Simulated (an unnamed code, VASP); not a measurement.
## PdAu3 in VASP and in the unnamed code

File INCAR:

```
ALGO = Fast ; EDIFF = 1E-6
EDIFFG = -0.01 ; ENCUT = 600
GGA = CA ; IBRION = 2
ISIF = 3 ; ISMEAR = -1
LASPH = T ; LCHARG = F
LREAL = F ; LWAVE = F
NELM = 100 ; NSW = 60
PREC = Accurate ; SIGMA = 0.0102
```

KPOINTS

```
k-points
0
Gamma
  5 5 5
```

Contents of POSCAR:

```
PdAu3
1.0
    4.0032500300      0.0000000000      0.0000000000
    0.0000000000      4.0032500300      0.0000000000
    0.0000000000      0.0000000000      4.0032500300
Pd Au
1 3
Direct
    0.0000000000      0.0000000000      0.0000000000
    0.0000000000      0.5000000000      0.5000000000
    0.5000000000      0.0000000000      0.5000000000
    0.5000000000      0.5000000000      0.0000000000
```

Input for the unnamed code:

```yaml
crystal:
  lattice:
    - [4.00325003, 0.0, 0.0]
    - [0.0, 4.00325003, 0.0]
    - [0.0, 0.0, 4.00325003]
  atoms:
    - { symbol: Pd, position: [0.0, 0.0, 0.0] }
    - { symbol: Au, position: [0.0, 0.5, 0.5] }
    - { symbol: Au, position: [0.5, 0.0, 0.5] }
    - { symbol: Au, position: [0.5, 0.5, 0.0] }
  symmetry: { tolerance: 0.0003 }
kpoints:
  mp_grid: { grid: [5, 5, 5], shift: [0, 0, 0] }
magnetization:
  spin_polarized: false
scf:
  occupations: { method: fermi_dirac, width: 0.0102 }
hamiltonian:
  pseudopotentials: { kind: paw }
  xc: lda
basis:
  ecutwfc: 420
output:
  forces: true
  stress: true
  eigenvalues: true
  write_density: true
  write_potential: true
  elf: true
  volumetric_format: npy
relax:
  max_steps: 40
  cell: {}
```

The cell was built by a generator and needn't be a form met in nature.

Alike in both runs: task relaxation of cell and atoms; functional LDA; k mesh 5 × 5 × 5; occupations fermi-dirac, width 0.0102 eV; no spin polarisation.

```csv
,VASP,unnamed code
version,VASP 6.6.1,unnamed code
potentials or method,"VASP PAW LDA potentials, release 64 (Pd, Au)",PAW plane waves
plane-wave cutoff (eV),600,420
valence electrons in the cell,43,75
```

|  | VASP | unnamed code | unnamed code less VASP |
| --- | --- | --- | --- |
| gap on the k mesh at the Fermi level, each at its own relaxed structure (eV) | none | none | - |
| relaxed volume (Å³/atom) | 15.93 | 15.88 | -0.046 |
| relaxed cell length with the largest relative difference (Å) | 3.994 | 3.990 | -0.0039 |

A gap of «none» marks a metal or a gap that the smearing closes. The two sets of potentials don't hold the same shells in valence.

Spin-orbit coupling is left out, which matters for the levels of Au.

Time and hardware:

- unnamed code: 10 s of wall time on 1 thread of an Arm Neoverse V1, started by `dft run input.yaml --threads 1 --pin off --max-ram 2560MiB --backend cpu --events-out ev --progress --plain --runs-dir out`.

Each time is that of a single run on a host shared with other jobs, which can slow it. The unnamed code's time covers its whole relaxation, of 5 steps. The unnamed code was a development build.
